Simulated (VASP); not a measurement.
The input files of a VASP run:

**INCAR**
```
SYSTEM = In
PREC = Accurate
ENCUT = 400
EDIFF = 1E-6
NELM = 100
ALGO = Normal
LREAL = .FALSE.
LASPH = .TRUE.
ISMEAR = 1
SIGMA = 0.1
GGA = PE
LMAXMIX = 4
LWAVE = .FALSE.
LCHARG = .FALSE.
ISIF = 2
IBRION = 0
NSW = 3
TEBEG = 300
```

### KPOINTS
```
Automatic mesh
0
Gamma
12 12 12
0 0 0
```

**POSCAR**
```
In
1
   -1.6575000000     1.6575000000     2.5245000000
    1.6575000000    -1.6575000000     2.5245000000
    1.6575000000     1.6575000000    -2.5245000000
In
1
Direct
  0.0000000000   0.0000000000   0.0000000000
```

POTCAR, in this order: In_d (PBE.64 set). Program: vasp_std.

Output of the run:

**standard output**
```
 POSCAR found type information on POSCAR In
 POSCAR found :  1 types and       1 ions
 Reading from existing POTCAR

 -----------------------------------------------------------------------------
|                                                                             |
|     EEEEEEE  RRRRRR   RRRRRR   OOOOOOO  RRRRRR      ###     ###     ###     |
|     E        R     R  R     R  O     O  R     R     ###     ###     ###     |
|     E        R     R  R     R  O     O  R     R     ###     ###     ###     |
|     EEEEE    RRRRRR   RRRRRR   O     O  RRRRRR       #       #       #      |
|     E        R   R    R   R    O     O  R   R                               |
|     E        R    R   R    R   O     O  R    R      ###     ###     ###     |
|     EEEEEEE  R     R  R     R  OOOOOOO  R     R     ###     ###     ###     |
|                                                                             |
|     Fatal error! IBRION=0, but no entry for POTIM on file INCAR. MUST       |
|     be specified!                                                           |
|                                                                             |
|       ---->  I REFUSE TO CONTINUE WITH THIS SICK JOB ... BYE!!! <----       |
|                                                                             |
 -----------------------------------------------------------------------------
```

Problem. From input and log, find the fault in this run and mend it.

Solution. The cause: molecular dynamics (IBRION = 0) was asked for without POTIM. VASP stops with an error: Fatal error! IBRION=0, but no entry for POTIM on file INCAR. MUST be specified! ----> I REFUSE TO CONTINUE WITH THIS SICK JOB ... BYE!!! <---- To mend it, set POTIM to the time step in fs (1 to 2 fs suits most solids). That removes the error, but a cell with one atom has no internal motion to follow, so meaningful dynamics also needs a supercell. The plain static run on this cell (PBE GGA, plane waves, VASP's PBE PAW potentials (set 64)) converges, and its OSZICAR ends with
```
   1 F= -.25595772E+01 E0= -.25596582E+01  d E =0.242877E-03
```

The compound is In in the bct structure. The cell was not relaxed at this level.
